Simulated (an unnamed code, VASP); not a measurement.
# Cross-check of Ga28N27 (start site: Ga_i (6-fold void)) between VASP and the unnamed code

Aim: how closely do two programs agree when they are given the same cell, functional and k mesh? Of the first pair: The structure shown is the start of the unnamed-code relaxation below; VASP solves that cell, so the two are compared at the walk's first step.

Calculated with the unnamed code; plane waves, with VASP 6.6.1 beside it; r2SCAN.

**1. The structure**

The cell holds 55 atoms: 28 Ga and 27 N. Cell: a = 9.542 Å, b = 9.542 Å, c = 9.542 Å, α = 60.0°, β = 60.0°, γ = 60.0°. It derives from GaN (GaN (F-43m)). Nearest the centre at fractional (0.208, 0.875, 0.708): Ga28 at 0.05 Å, N31 at 1.82 Å, N46 at 1.83 Å, Ga12 at 1.85 Å, Ga3 at 1.87 Å, Ga18 at 1.87 Å, N37 at 1.88 Å, Ga1 at 2.87 Å. The cell carries charge +1.

As a file:

```xyz
55
Lattice="0.0000 6.7473 6.7473 6.7473 0.0000 6.7473 6.7473 6.7473 0.0000" Properties=species:S:1:pos:R:3 pbc="T T T"
Ga   13.4453    6.7469    6.7557
Ga    2.2906    8.9963    6.7195
Ga   11.2006    4.4801    6.7346
Ga    2.2213    6.7557    8.9557
Ga    4.5010    2.2306    2.2955
Ga    6.7337   11.2344    8.9496
Ga    4.5364    6.7150   11.2458
Ga    6.7300    2.2721    4.5391
Ga    9.0287   11.2222   11.2756
Ga    6.7095    2.2749    8.9764
Ga    8.9560    4.4737    8.9801
Ga   11.2799    6.7671    8.9660
Ga    2.2793    2.2813    4.4747
Ga    4.5270    4.4575    4.4944
Ga    6.7123    6.7249    4.4704
Ga    4.5108    2.2955    6.7609
Ga    6.7937    4.4863    6.7615
Ga    9.0056    6.7508    6.6983
Ga    0.0201    4.4759    4.4582
Ga    9.0223    6.7890   11.2548
Ga    4.5410    8.9907    4.4729
Ga    2.2459    4.5480    6.7504
Ga    4.5042    6.7064    6.7754
Ga    6.7469    8.9622    6.7838
Ga    4.5290    4.5304    8.9737
Ga    6.7576    6.7889    9.0221
Ga    8.9889    8.9807    9.0433
Ga   10.6815    6.1609    7.3533
N     1.1677    1.1187    1.1490
N     3.3860    3.4204    1.1374
N     5.5852    5.6411    1.0971
N     3.4225    1.1299    3.3645
N     5.5986    3.3300    3.3767
N     7.9107    5.6247    3.3423
N     5.6711    1.1122    5.6205
N     7.8880    3.4190    5.6094
N    10.1643    5.6138    5.5994
N     1.1733    3.3819    3.3662
N     3.3375    5.6545    3.3601
N     5.6645    7.8892    3.3523
N     3.3808    3.4228    5.6173
N     5.6065    5.6446    5.5808
N     7.9210    7.8774    5.6155
N     5.6475    3.3432    7.9028
N     7.9095    5.5961    7.8910
N    10.0962    7.8301    7.8595
N     1.1681    5.6172    5.5988
N     3.3565    7.9176    5.6122
N     5.6336   10.1352    5.5760
N     3.3838    5.5840    7.9018
N     5.5859    7.8643    7.8389
N     7.8233   10.1094    7.8748
N     5.6691    5.6059   10.1126
N     7.8745    7.8765   10.0712
N    10.1214   10.1190   10.1709
```

**2. The unnamed code: relaxation, r2SCAN**

The unnamed code runs on its PAW soft_1 files.

The two programs are compared at the cell with which this relaxation starts, whose forces are those of its first step.

File input.yaml:

```yaml
crystal:
  lattice:
    - [0.0, 2.24909694, 2.24909694]
    - [2.24909694, 0.0, 2.24909694]
    - [2.24909694, 2.24909694, 0.0]
  atoms:
    - { symbol: Ga, position: [0.0, 0.0, 0.0] }
    - { symbol: "N", position: [0.25, 0.25, 0.25] }
  supercell: [3, 3, 3]
  defects:
    - { interstitial: { symbol: Ga, position: [0.208333, 0.875, 0.708333] } }
total_charge: 1
basis:
  ecutwfc: 500
  xc_grid: 2
hamiltonian:
  xc: r2scan
  pseudopotentials: { kind: paw, paw: { folder: soft_1 } }
kpoints:
  mp_grid: { grid: [2, 2, 2], shift: [0.5, 0.5, 0.5] }
scf:
  occupations: { method: fixed }
  max_iter: 100
output:
  forces: true
  charged_corrections: { epsilon: 6.0, static_epsilon: 10.56 }
relax:
  f_tol: 0.02
  max_steps: 80
  random_displacement: { amplitude: 0.05, seed: 9632 }
checkpoint:
  write: "../qp1.relax.run"
  compress: false
  write_wavefunctions: true
  write_every: 100000
```

Started as:

```console
dft run input.yaml --threads 4 --pin off --max-ram 15073MiB --backend cpu --events-out ev --progress --plain --runs-dir out
```

Numbers of over 12 decimals in the logs are rounded to 6 here.

The log of the run:

```text
Engine: dft, aarch64-unknown-linux-gnu
Pseudopotentials: kind: paw
Pseudopotential: Ga, paw, valence charge 13, recommended cutoff 500 eV (meta_gga), soft_1/Ga.paw
Pseudopotential: N, paw, valence charge 5, recommended cutoff 500 eV (meta_gga), soft_1/N.paw
Functional definition: r2SCAN
  parameter k0 = 0.174
  parameter k1 = 0.065
  parameter a1 = 4.9479
  exchange = r2scan_x(k0 = k0, k1 = k1, a1 = a1)
  correlation = r2scan_c
Crystal: 55 atoms, lattice volume = 614.353 Å³
Basis set: ecut = 500 eV, 15593 PW (Γ), exchange–correlation on 144×144×144 points (8 copies of the dense FFT grid, shifted against one another)
Bands: 304, of which v1, the nominal top of the filled ones, is band 249 counted from 1 (248 counted from 0)
Symmetry: 1 space group operations
k-points: 4 of 8 (time reversal used)
Non-local potential: Ga, projectors of the file, l = 0: 2, l = 1: 2, l = 2: 3, l = 3: 1
Non-local potential: N, projectors of the file, l = 0: 2, l = 1: 2, l = 2: 1
PAW form: soft (Blöchl's): semilocal exchange-correlation on the pseudo side does not see the compensation charge
PAW frozen core: Ga, regenerated for the run's functional (the file was generated under x = pbe(κ = 0.804, μ = 0.219515), c = pbe(β = 0.066725))
PAW frozen core: N, regenerated for the run's functional (the file was generated under x = pbe(κ = 0.804, μ = 0.219515), c = pbe(β = 0.066725))
PAW one-centre angular grid: Ga, 590 points (default); XC on 160 Gauss nodes
PAW one-centre angular grid: N, 302 points (default); XC on 160 Gauss nodes
Initial density: superposition of atomic densities (chi_scale 0.1, normalization cell, long waves kept (reshape's long-wave potential 0.19 eV rms))
Initial wavefunctions: pseudopotential atomic-orbital guess
Functional: x = r2scan, c = r2scan; τ floored in thin density (d = 2e-4 eV/Å³)
SCF iter   1: F=—  HF=-116561.622270 eV  |F-HF|=—  |Δ(HF+E_count)|=         —  Δρ=1.21e-1  dr2=7.36e1  dr2_τ=7.86e0  ethr=3.10e-3  ⟨swp⟩=5.0  Hψ=3516  notcnv=0  defer=211
preconditioner: auto → Resta (q_TF=auto, 2.634 Å⁻¹)  ε∞=4.4  [insulator: Δε(μ)=1.563 eV  Ē_g=18.137 eV  n_scr=180 (ndim 8)  ℏωp=33.4 eV  f_vac=0.000  ε∞_Penn≈4.4]
SCF iter   2: F=—  HF=-116545.349147 eV  |F-HF|=—  |Δ(HF+E_count)|=    1.63e1  Δρ=5.33e-2  dr2=1.09e1  dr2_τ=9.67e-1  ethr=3.10e-3  ⟨swp⟩=3.0  Hψ=2353  notcnv=0  defer=210
SCF iter   3: F=—  HF=-116545.881911 eV  |F-HF|=—  |Δ(HF+E_count)|=   5.33e-1  Δρ=1.77e-2  dr2=1.56e0  dr2_τ=1.09e-1  ethr=2.18e-3  ⟨swp⟩=2.0  Hψ=1351  notcnv=0  defer=206
SCF iter   4: F=—  HF=-116545.791398 eV  |F-HF|=—  |Δ(HF+E_count)|=   9.05e-2  Δρ=4.48e-3  dr2=8.76e-2  dr2_τ=5.02e-3  ethr=3.14e-4  ⟨swp⟩=2.0  Hψ=2093  notcnv=0  defer=212
SCF iter   5: F=—  HF=-116545.842418 eV  |F-HF|=—  |Δ(HF+E_count)|=   5.10e-2  Δρ=2.66e-3  dr2=3.41e-2  dr2_τ=2.46e-3  ethr=1.76e-5  ⟨swp⟩=3.0  Hψ=2027  notcnv=0  defer=212
SCF iter   6: F=—  HF=-116545.823420 eV  |F-HF|=—  |Δ(HF+E_count)|=   1.90e-2  Δρ=5.63e-4  dr2=1.64e-3  dr2_τ=9.44e-5  ethr=6.84e-6  ⟨swp⟩=3.0  Hψ=2026  notcnv=0  defer=212
SCF iter   7: F=—  HF=-116545.823380 eV  |F-HF|=—  |Δ(HF+E_count)|=   4.07e-5  Δρ=2.22e-4  dr2=2.71e-4  dr2_τ=5.08e-5  ethr=3.30e-7  ⟨swp⟩=2.0  Hψ=2220  notcnv=0  defer=212
SCF iter   8: F=—  HF=-116545.823386 eV  |F-HF|=—  |Δ(HF+E_count)|=   6.75e-6  Δρ=6.77e-5  dr2=2.16e-5  dr2_τ=1.30e-6  ethr=5.45e-8  ⟨swp⟩=2.0  Hψ=2011  notcnv=0  defer=212
SCF iter   9: F=-116545.823402 eV  HF=-116545.823406 eV  |F-HF|=4.58e-6  |Δ(HF+E_count)|=   1.97e-5  Δρ=2.84e-5  dr2=4.73e-6  dr2_τ=3.28e-7  ethr=2.01e-9  ⟨swp⟩=4.0  Hψ=4216  notcnv=0
SCF 1 converged in 9 iterations: F = -116545.823402 eV  dr2 = 4.73e-6
  greatest PAW one-centre occupation: 0.996 electrons in one spin orbital (limit 2), on the Ga atom at site 54 (counted from 0), in its partial waves of l = 2
relax step   1: F+E_penalty+E_count = -116545.82340158 eV  Δ(F+E_penalty+E_count) = +0.000e0 eV  max|allowed force component| = 1.563e1 eV/Å  Δτ_max = 0.0000 Å  (9 SCF iters, dr2 threshold 1.00e-5 eV, accepted)
Initial density: handed on by an earlier stage of this run
Initial wavefunctions: those handed on with the density
iter 1 solved again at ethr=2.65e-4 eV; its pass at ethr=3.10e-3 eV (dr2=1.32e0 eV) is discarded
SCF iter   1: F=—  HF=-116552.207167 eV  |F-HF|=—  |Δ(HF+E_count)|=         —  Δρ=2.14e-2  dr2=1.33e0  dr2_τ=1.50e0  ethr=2.65e-4  ⟨swp⟩=1.0  Hψ=4315  notcnv=0  defer=201
preconditioner: auto → Resta (q_TF=auto, 2.634 Å⁻¹)  ε∞=4.6  [insulator: Δε(μ)=0.379 eV  Ē_g=17.579 eV  n_scr=180 (ndim 8)  ℏωp=33.4 eV  f_vac=0.002  ε∞_Penn≈4.6]
SCF iter   2: F=—  HF=-116552.784727 eV  |F-HF|=—  |Δ(HF+E_count)|=   5.78e-1  Δρ=1.05e-2  dr2=2.22e-1  dr2_τ=3.69e-3  ethr=2.65e-4  ⟨swp⟩=3.2  Hψ=2039  notcnv=0  defer=212
[...]
k-point 3: bands = [... 245 lower, 9.2778, 9.4143, 9.5190, 12.0446, 13.5760, 13.8081, 14.1610, 14.3810, ... 51 higher]
--- Relaxed structure (8 steps of the walk, 7 accepted, 0 SCFs on fresh bases) ---
  F+E_penalty+E_count = -116555.12691917 eV   max|allowed force component| = 1.397e-2 eV/Å
  atoms:
    - { symbol: Ga, position: [-0.00432382, 0.00173336, 0.00649021] }
    - { symbol: N, position: [0.082697, 0.084222, 0.083342] }
    - { symbol: Ga, position: [-0.00324227, 0.000727678, 0.329449] }
    - { symbol: N, position: [0.071413, 0.094865, 0.405705] }
    - { symbol: Ga, position: [-0.035873, 0.027942, 0.645958] }
    - { symbol: N, position: [0.076293, 0.088315, 0.759649] }
    - { symbol: Ga, position: [-0.00177486, 0.333649, 0.00167323] }
    - { symbol: N, position: [0.082718, 0.416944, 0.083337] }
    - { symbol: Ga, position: [-0.00313726, 0.339920, 0.329522] }
    - { symbol: N, position: [0.082851, 0.417075, 0.416532] }
    - { symbol: Ga, position: [-0.00201785, 0.337510, 0.665921] }
    - { symbol: N, position: [0.082193, 0.416897, 0.751111] }
    - { symbol: Ga, position: [-0.00448806, 0.663292, 0.00649291] }
    - { symbol: N, position: [0.083104, 0.750889, 0.082195] }
    - { symbol: Ga, position: [-0.000661008, 0.667120, 0.333400] }
    - { symbol: N, position: [0.082787, 0.750563, 0.416546] }
    - { symbol: Ga, position: [-0.00219548, 0.665560, 0.665951] }
    - { symbol: N, position: [0.075331, 0.743426, 0.759707] }
    - { symbol: Ga, position: [0.330608, -0.00153784, 0.011513] }
    - { symbol: N, position: [0.410504, 0.078347, 0.100342] }
    - { symbol: Ga, position: [0.324102, -0.00819734, 0.359334] }
    - { symbol: N, position: [0.426973, 0.094824, 0.406258] }
    - { symbol: Ga, position: [0.360614, 0.028573, 0.646647] }
    - { symbol: N, position: [0.419332, 0.087251, 0.760664] }
    - { symbol: Ga, position: [0.330647, 0.326966, 0.011406] }
    - { symbol: N, position: [0.416490, 0.417109, 0.083318] }
    - { symbol: Ga, position: [0.333013, 0.339950, 0.329566] }
    - { symbol: N, position: [0.414829, 0.415829, 0.420654] }
    - { symbol: Ga, position: [0.329834, 0.334192, 0.669249] }
    - { symbol: N, position: [0.419275, 0.400692, 0.760459] }
    - { symbol: Ga, position: [0.333951, 0.663486, 0.00651006] }
    - { symbol: N, position: [0.416428, 0.750546, 0.083293] }
    - { symbol: Ga, position: [0.332996, 0.664570, 0.329414] }
    - { symbol: N, position: [0.427280, 0.739143, 0.405563] }
    - { symbol: Ga, position: [0.360481, 0.631969, 0.645821] }
    - { symbol: N, position: [0.420572, 0.744150, 0.759628] }
    - { symbol: Ga, position: [0.659143, -0.00153798, 0.011387] }
    - { symbol: N, position: [0.749273, 0.084320, 0.083325] }
    - { symbol: Ga, position: [0.672113, 0.000829354, 0.329558] }
    - { symbol: N, position: [0.748003, 0.082635, 0.420647] }
    - { symbol: Ga, position: [0.666280, -0.00229578, 0.669233] }
    - { symbol: N, position: [0.732798, 0.087118, 0.760443] }
    - { symbol: Ga, position: [0.665929, 0.333788, 0.00163349] }
    - { symbol: N, position: [0.748632, 0.416471, 0.085819] }
    - { symbol: Ga, position: [0.665287, 0.333099, 0.335755] }
    - { symbol: N, position: [0.748122, 0.415868, 0.420601] }
    - { symbol: Ga, position: [0.666373, 0.334193, 0.669147] }
    - { symbol: N, position: [0.749199, 0.417072, 0.751087] }
    - { symbol: Ga, position: [0.665860, 0.666062, 0.00163988] }
    - { symbol: N, position: [0.749179, 0.750556, 0.083266] }
    - { symbol: Ga, position: [0.672264, 0.664595, 0.329427] }
    - { symbol: N, position: [0.749278, 0.750667, 0.416509] }
    - { symbol: Ga, position: [0.669752, 0.665860, 0.665883] }
    - { symbol: N, position: [0.749091, 0.750056, 0.751067] }
    - { symbol: Ga, position: [0.211918, 0.879675, 0.695905] }
```

The job ended after 7.7 min (4 threads of Arm Neoverse V1, shared host; peak memory 5.3 GiB).

The column dr2 measures how far the density is from self-consistency, as an energy; F and HF (Harris–Foulkes) agree once it is small.

**3. VASP: single point, r2SCAN, start cell, pair 1**

The same cell, functional and mesh now go to VASP, with its own data sets.

Lines of VASP's logs that name or quote its potential files are left out.

File INCAR:

```
SYSTEM = Ga28N27
PREC = Accurate
ENCUT = 580
EDIFF = 1E-06
NELM = 120
ISMEAR = 0
SIGMA = 0.01
LREAL = Auto
ALGO = Normal
METAGGA = R2SCAN
LASPH = .TRUE.
NELECT = 498
NBANDS = 288
LORBIT = 11
LWAVE = .FALSE.
LCHARG = .FALSE.
ISIF = 2
ISYM = 0
GGA_COMPAT = .FALSE.
EFERMI = MIDGAP
LMIXTAU = .TRUE.
```

File POSCAR:

```
Ga28N27
1.0
    0.0000000000      6.7472908298      6.7472908298
    6.7472908298      0.0000000000      6.7472908298
    6.7472908298      6.7472908298      0.0000000000
Ga N
28 27
Direct
    0.0042488905      0.9970036122      0.9956928639
    0.9948557872      0.0010188534      0.3384704406
    0.0010411586      0.9970752706      0.6629445970
    0.9996649766      0.3276339431      0.0015835244
    0.0018597835      0.3383466872      0.3287346812
    0.9967179420      0.3296757256      0.6683083794
    0.9948038404      0.6719133819      0.0004127583
    0.0060153032      0.6667124796      0.3307262213
    0.9981072403      0.6730270140      0.6651026483
    0.3365696036      0.9937982516      0.0005935716
    0.3333021440      0.9976176364      0.3297273759
    0.3299983736      0.9988319756      0.6729361628
    0.3317409248      0.3314461399      0.0063638134
    0.3279053854      0.3382037410      0.3327248012
    0.3322012577      0.3303396217      0.6644775827
    0.3368460849      0.6651714908      0.0033674997
    0.3300574343      0.6720422484      0.3348408357
    0.3292801594      0.6634538384      0.6712390372
    0.6605619370      0.0001782197      0.0027995681
    0.6685339514      0.9995171395      0.3376528532
    0.6612028609      0.0017157998      0.6712876493
    0.6708219809      0.3296328936      0.0032258873
    0.6652747915      0.3388943144      0.3286641344
    0.6668670602      0.3385418026      0.6614011627
    0.6650943487      0.6648794476      0.0063490668
    0.6708943062      0.6662549627      0.3352717494
    0.6695330191      0.6707487663      0.6614758594
    0.2099141027      0.8799018228      0.7031711867
    0.0815103445      0.0887842269      0.0842849396
    0.0868338886      0.0817331747      0.4200922372
    0.0854476285      0.0771570417      0.7506082260
    0.0794309173      0.4192069931      0.0880333329
    0.0821171066      0.4183363473      0.4114128278
    0.0782753424      0.4170793243      0.7553534639
    0.0786683149      0.7543359444      0.0861714745
    0.0845070287      0.7468438262      0.4222191650
    0.0777321614      0.7521471399      0.7542731784
    0.4131144737      0.0857822072      0.0881093634
    0.4206953682      0.0772957641      0.4173446900
    0.4132738710      0.0835647987      0.7559597072
    0.4193755051      0.4131522666      0.0879134330
    0.4163779317      0.4107372974      0.4201882017
    0.4128934961      0.4193626111      0.7545900464
    0.4148731796      0.7563874344      0.0806210987
    0.4133169994      0.7561901701      0.4160652136
    0.4144951760      0.7503464172      0.7459925216
    0.7445861794      0.0852001958      0.0879201023
    0.7538800577      0.0778887428      0.4195692866
    0.7467918795      0.0796208454      0.7553164861
    0.7486017911      0.4225088368      0.0789954092
    0.7497275021      0.4120525660      0.4158228200
    0.7529626524      0.4141382179      0.7453304040
    0.7447053383      0.7540650949      0.0861389430
    0.7464686386      0.7461643683      0.4208953003
    0.7535192462      0.7538850226      0.7461874146
```

File KPOINTS:

```
Points of the shifted mesh
8
Reciprocal
 0.2500000000  0.2500000000  0.2500000000 1
 0.2500000000  0.2500000000  0.7500000000 1
 0.2500000000  0.7500000000  0.2500000000 1
 0.2500000000  0.7500000000  0.7500000000 1
 0.7500000000  0.2500000000  0.2500000000 1
 0.7500000000  0.2500000000  0.7500000000 1
 0.7500000000  0.7500000000  0.2500000000 1
 0.7500000000  0.7500000000  0.7500000000 1
```

PAW data sets: Ga_d and N (PBE family, release 64).

Started as:

```console
export OMP_NUM_THREADS=3
mpirun -np 1 vasp_std
```

The log of the run:

```text
[banner, memory and clock lines left out]
running    1 mpi-ranks, on    1 nodes
[...]
Offloading initialized ...    1 GPUs detected
[...]
|                                                                             |
|               ----> ADVICE to this user running VASP <----                  |
|                                                                             |
|     You enforced a specific xc type in the INCAR file but a different       |
|     [... a line on the potential file left out ...]
|     I HOPE YOU KNOW WHAT YOU ARE DOING!                                     |
|                                                                             |

 LDA part: xc-table for (None), standard interpolation
 POSCAR, INCAR and KPOINTS ok, starting setup
[...]
entering main loop
       N       E                     dE             d eps       ncg     rms          rms(c)
DAV:   1     0.100704450310E+05    0.10070E+05   -0.19187E+05  4728   0.359E+03
DAV:   2     0.205706144465E+04   -0.80134E+04   -0.76294E+04  4608   0.105E+03
DAV:   3    -0.312244485756E+03   -0.23693E+04   -0.22358E+04  5432   0.363E+02
DAV:   4    -0.677368599976E+03   -0.36512E+03   -0.35318E+03  5152   0.141E+02
DAV:   5    -0.724359810684E+03   -0.46991E+02   -0.46554E+02  7672   0.490E+01BRMIX: very serious problems
 the old and the new charge density differ
 old charge density:   499.00000 new  498.00000
    0.375E+01
DAV:   6    -0.586194726369E+03    0.13817E+03   -0.14838E+02  7168   0.682E+01    0.115E+01
DAV:   7    -0.590653120833E+03   -0.44584E+01   -0.51746E+01  5320   0.191E+01    0.973E+00
DAV:   8    -0.590990287751E+03   -0.33717E+00   -0.58986E+00  5408   0.277E+01    0.461E+00
DAV:   9    -0.591196912405E+03   -0.20662E+00   -0.18298E+00  5656   0.119E+01    0.157E+00
[...]
DAV:  20    -0.591159740829E+03   -0.45353E-05   -0.29513E-06  3600   0.182E-02    0.543E-03
DAV:  21    -0.591159744181E+03   -0.33517E-05   -0.10634E-06  2960   0.947E-03    0.281E-03
DAV:  22    -0.591159744418E+03   -0.23741E-06   -0.13713E-06  2880   0.692E-03
   1 F= -.59115974E+03 E0= -.59115974E+03  d E =0.000000E+00
```

Hardware: 1 × NVIDIA H100 80GB HBM3 (shared with other runs) with 1 MPI rank × 3 threads of AMD EPYC 7R13 (Zen 3), shared host.

Parts of OUTCAR (step 3):

```text
  Total       37.4632450     39.9414956     40.9174148     -9.4776345     11.4602877     13.0876037
  in kB       97.7007032    104.1637532    106.7088609    -24.7168006     29.8873780     34.1312688
  external PRESSURE =     102.8577724 kB  Pullay stress =       0.0000000 kB

 POSITION                                       TOTAL-FORCE (eV/Angst)
 -----------------------------------------------------------------------------------
     13.44530      6.74690      6.75574         3.522721      0.245910     -0.657898
      2.29063      8.99634      6.71946        -0.371116      0.246639      0.902162
     11.20064      4.48010      6.73458         3.915640    -14.127544     -4.087863
      2.22133      6.75571      8.95567         1.135571     -0.218592      0.926918
      4.50099      2.23062      2.29547        -0.242502      0.122432     -1.422241
      6.73369     11.23442      8.94956         0.742692     -0.454447      1.512252
      4.53638      6.71502     11.24583         0.263987      0.793293     -2.065795
      6.73001      2.27209      4.53909         1.012663      0.033560     -1.036899
      9.02875     11.22216     11.27563        -0.914266      0.201957     -1.596173
      6.70945      2.27494      8.97638         2.056354     -0.516700      0.607908
      8.95598      4.47365      8.98010         1.261411      0.781847      0.358050
     11.27991      6.76709      8.96600         3.664968      4.487350     16.756753
      2.27930      2.28129      4.47472         0.112759     -0.396513      0.158211
      4.52695      4.45746      4.49443        -0.843167      1.289910     -0.398783
[...]
-----------------------------------------------------------------------------------
    total drift:                               -0.001184     -0.031427     -0.014398

  FREE ENERGIE OF THE ION-ELECTRON SYSTEM (eV)
  ---------------------------------------------------
  free  energy   TOTEN  =      -591.1597444181 eV

  energy  without entropy=     -591.1597444181  energy(sigma->0) =     -591.15974442

[... 3 further parts left out ...]
[key lines of the parts left out:]
E-fermi :   8.0577
```

The run ends at a pressure of 10.29 GPa, with forces up to 18 eV/Å.

[end of part 1 of 2]

[Lines on the potential files, build, host, timing and source positions are cut from VASP's logs without a mark.]

[Logs are printed without paths, hosts, clocks, repeated set-up lines and the standing remarks that a program may print on its own settings, such as how far it seeks lower states.]

[Hosts, paths, dates, database ids (printed as entryN), source tags and the programs' standing remarks are cut or masked in the printed files.]

[VASP runs that did not converge can be left out without a line of their own.]
